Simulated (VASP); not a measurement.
A 63-atom supercell of InP (zinc blende) holds P vacancy in charge state +2. Its atoms are relaxed twice with PBE, with the total moment held at 1 and at 3 μB. The energies are then computed at these fixed positions with HSE06 screened hybrid, VASP's PBE PAW potentials (set 64) (plane waves; VASP 6.6.1). Settings: PREC = Normal, LREAL = Auto, ISYM = 0, NELECT = 249.0, EDIFF = 1E-5, 400 eV cut-off, 1×1×1 Γ-centred mesh, Gaussian smearing of 0.050 eV, potentials In P.

The cell is charged, with a uniform compensating background. The supercell is sampled at Γ alone, which is coarse: total energies, pressure and levels can be off, energies of defects by several tenths of an eV.

Problem. Which spin state lies lower, and by how much?

Solution. The state with 1 μB lies lower, by 1.34 eV.

The cell is a supercell with a defect, built from InP (zinc blende). The cell's shape comes from a PBE relaxation.
